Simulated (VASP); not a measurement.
Here is the system:

```
CELL_PARAMETERS angstrom
      1.85130    -3.20655     0.00000
      1.85130     3.20655     0.00000
      0.00000     0.00000     5.96700
ATOMIC_POSITIONS crystal
  Hf 0.00000 0.00000 0.00000
  S  0.33333 0.66667 0.25000
  S  0.66667 0.33333 0.75000
```

All values below come from PBE GGA, VASP's PBE PAW potentials (set 64) (plane waves; VASP). Run with 400 eV cut-off, 6×6×4 Γ-centred mesh, Gaussian smearing of 0.050 eV, potentials Hf_pv S.

Question: Give the stress tensor in GPa (positive for a compressed cell).

Answer: 
```
-5.17   0.00   0.00
 0.00  -5.17   0.00
 0.00   0.00  -4.37
```
The pressure is its mean diagonal, -4.90 GPa.

The compound is HfS2 in the 1T layered structure. The cell was not relaxed at this level.
